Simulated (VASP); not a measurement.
```
CELL_PARAMETERS angstrom
      0.00000     2.73000     2.73000
      2.73000     0.00000     2.73000
      2.73000     2.73000     0.00000
ATOMIC_POSITIONS crystal
  Mg 0.00000 0.00000 0.00000
  Se 0.50000 0.50000 0.50000
```

The base run (VASP): PBE GGA, plane waves, VASP's PBE PAW potentials (set 64). Run with 400 eV cut-off, 8×8×8 Γ-centred mesh, Gaussian smearing of 0.050 eV, potentials Mg Se.

The k-point mesh is varied, in both its spacing (KSPACING) and its centring (KGAMMA), so the rows aren't a series in spacing alone; ΔE counts from the most expensive setting. The base run took about 5 core-seconds. Costs are core time on shared hosts, one run each; read them as rough ratios.

Pressures at a finite cut-off, here 400 eV, hold a Pulay part, which wasn't tested here.

```tsv
setting	cost over the base run	electronic steps	ΔE (meV/atom)	pressure (GPa)
KGAMMA = .FALSE., KSPACING = 0.8, KPOINTS file removed	within a factor of 2	12	150.7	3.18
KGAMMA = .FALSE., KSPACING = 0.5, KPOINTS file removed	within a factor of 2	12	0.2	1.56
KGAMMA = .TRUE., KSPACING = 0.4, KPOINTS file removed	within a factor of 2	12	9.3	1.67
base run	reference	12	0.3	1.55
KGAMMA = .TRUE., KSPACING = 0.16, KPOINTS file removed	within a factor of 2	12	0.0	1.55
KGAMMA = .FALSE., KSPACING = 0.2, KPOINTS file removed	about 2 times	12	0.0	1.55
```

Left out are runs that failed, have no time on record or changed the cell.

The compound is MgSe in the rock salt structure. The cell was not relaxed at this level.
